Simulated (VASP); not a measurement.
A convergence study with VASP on Li (space group Im-3m): a few settings are varied, all else stays as given below, so the limit is that of these other settings.

```
Li
1.0
   -1.75023     1.75023     1.75023
    1.75023    -1.75023     1.75023
    1.75023     1.75023    -1.75023
Li
1
Direct
  0.00000   0.00000   0.00000
```

Level of theory: PBEsol GGA, VASP's PBE PAW potentials (set 64) (plane waves; VASP 6.6.1). The last row used: 400 eV cut-off, 21×21×21 Γ-centred mesh, Gaussian smearing of 0.010 eV, potentials Li_sv.

```tsv
setting	E (eV/atom)	pressure (GPa)	irreducible k-points
SIGMA = 1.0	-1.9807	-3.45	286
SIGMA = 0.5	-1.9751	-3.77	286
SIGMA = 0.2	-1.9746	-3.86	286
SIGMA = 0.1	-1.9745	-3.87	286
SIGMA = 0.01	-1.9743	-3.88	286
```

Left out are rungs that failed or repeat a setting and relaxations that didn't move; long series are thinned to 24 rows.

The structure is a typed Li crystal (space group no. 229). The cell was not relaxed at this level. E is the energy extrapolated to zero smearing, not the free energy. The 400 eV cut-off is low for the semicore potential Li_sv, so the pressures hold a large negative Pulay stress: read their change with SIGMA, not their absolute values.
